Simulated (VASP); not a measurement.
All values below come from PBE GGA, VASP's PBE PAW potentials (set 64) (plane waves; VASP 6.6.1).

The input files of a VASP run:

INCAR:
```
# general
SYSTEM   =  PtB
PREC     =  Accurate
ENCUT    =  520   # plane-wave cut-off (eV)
LREAL    =  .FALSE.   # projection in real space or not
LASPH    =  .TRUE.   # aspherical one-centre terms
ICHARG   =  11

# electronic loop
EDIFF    =  1E-7
NELM     =  100
ALGO     =  Normal   # blocked Davidson
LMAXMIX  =  6   # l cut-off of mixed one-centre charges

# smearing
ISMEAR   =  0   # Gaussian
SIGMA    =  0.05   # width (eV)

# functional
GGA      =  PE   # PBE

# output
LWAVE    =  .FALSE.
LCHARG   =  .FALSE.
LORBIT   =  11   # lm-projected
```

File KPOINTS:
```
k-points along high-symmetry lines
10
Line-mode
Reciprocal
  0.000000   0.000000   0.000000 ! GAMMA
  0.500000   0.000000   0.000000 ! M

  0.500000   0.000000   0.000000 ! M
  0.333333   0.333333   0.000000 ! K

  0.333333   0.333333   0.000000 ! K
  0.000000   0.000000   0.000000 ! GAMMA

  0.000000   0.000000   0.000000 ! GAMMA
  0.000000   0.000000   0.500000 ! A

  0.000000   0.000000   0.500000 ! A
  0.500000   0.000000   0.500000 ! L

  0.500000   0.000000   0.500000 ! L
  0.333333   0.333333   0.500000 ! H

  0.333333   0.333333   0.500000 ! H
  0.000000   0.000000   0.500000 ! A

  0.500000   0.000000   0.500000 ! L
  0.500000   0.000000   0.000000 ! M

  0.333333   0.333333   0.500000 ! H
  0.333333   0.333333   0.000000 ! K
```

### POSCAR
```
PtB
1.0
  3.3575825329   0.0000000000   0.0000000000
 -1.6787912664   2.9077518772   0.0000000000
  0.0000000000   0.0000000000   5.6799310777
Pt B
2 2
direct
  0.3333330000   0.6666670000   0.0031277100
  0.6666670000   0.3333330000   0.5031277100
  0.3333330000   0.6666670000   0.3718722900
  0.6666670000   0.3333330000   0.8718722900
```

POTCAR, in this order: Pt B (PBE.64 set). Program: vasp_std. Read from the step before: CHGCAR.

Output

OSZICAR:
```
       N       E                     dE             d eps       ncg     rms          rms(c)
DAV:   1     0.124894734152E+03    0.12489E+03   -0.13226E+04  3060   0.142E+03
DAV:   2    -0.215508666386E+02   -0.14645E+03   -0.14242E+03  3703   0.271E+02
DAV:   3    -0.259105446178E+02   -0.43597E+01   -0.43074E+01  3693   0.452E+01
DAV:   4    -0.259634560287E+02   -0.52911E-01   -0.52787E-01  3890   0.509E+00
DAV:   5    -0.259641407135E+02   -0.68468E-03   -0.68459E-03  3848   0.578E-01
DAV:   6    -0.259641615880E+02   -0.20875E-04   -0.20872E-04  3915   0.885E-02
DAV:   7    -0.259641622501E+02   -0.66211E-06   -0.66206E-06  3941   0.147E-02
DAV:   8    -0.259641622763E+02   -0.26223E-07   -0.26896E-07  3476   0.244E-03
   1 F= -.25964162E+02 E0= -.25963615E+02  d E =-.109430E-02
```

File OUTCAR:
```
 val. band max:        6.9462607598   @ k =   0.3519   0.2963   0.5000

 cond. band min:       7.0157596951   @ k =   0.3333   0.3333   0.3333



 k-point     1 :       0.0000    0.0000    0.0000
  band No.  band energies     occupation
      1      -3.8407      2.00000
      2      -1.6857      2.00000
      3       1.3426      2.00000
      4       1.6218      2.00000
      5       1.6219      2.00000
      6       2.0329      2.00000
      7       2.0329      2.00000
      8       2.3358      2.00000
      9       3.6342      2.00000
     10       3.6342      2.00000
     11       4.4802      2.00000
     12       4.4802      2.00000
     13       5.5203      2.00000
     14      12.0669      0.00000
     15      12.0670      0.00000
     16      13.6653      0.00000
     17      14.7633      0.00000

 k-point     2 :       0.0556    0.0000    0.0000
  band No.  band energies     occupation
      1      -3.7868      2.00000
      2      -1.6447      2.00000
      3       1.3677      2.00000
      4       1.5986      2.00000
      5       1.6478      2.00000
      6       2.0142      2.00000
      7       2.0715      2.00000
      8       2.3208      2.00000
      9       3.5954      2.00000
     10       3.6260      2.00000
     11       4.4888      2.00000
     12       4.5321      2.00000
     13       5.5277      2.00000
     14      11.8909      0.00000
     15      11.9658      0.00000
     16      13.6763      0.00000
     17      14.6809      0.00000

 k-point     3 :       0.1111    0.0000    0.0000
  band No.  band energies     occupation
      1      -3.6280      2.00000
      2      -1.5287      2.00000
      3       1.4268      2.00000
      4       1.5387      2.00000
      5       1.7192      2.00000
      6       1.9784      2.00000
      7       2.1849      2.00000
      8       2.2915      2.00000
      9       3.4914      2.00000
     10       3.6123      2.00000
     11       4.5111      2.00000
     12       4.6388      2.00000
...
```

The density is held fixed in this step, so its total energy and stress have no physical meaning. The crystal is a metal here: band 14 is filled at M and empty at Γ. The "val. band max" and "cond. band min" in OUTCAR are only the highest filled and lowest empty levels at the sampled k-points, and their distance isn't a band gap. Unless said otherwise, spin-orbit coupling is left out, though it shifts the bands of the heavy elements here.

The structure was generated: PtB was put into the wurtzite type (P6_3mc), which need not be its known phase. It was relaxed first, which changed the volume by -15 %.
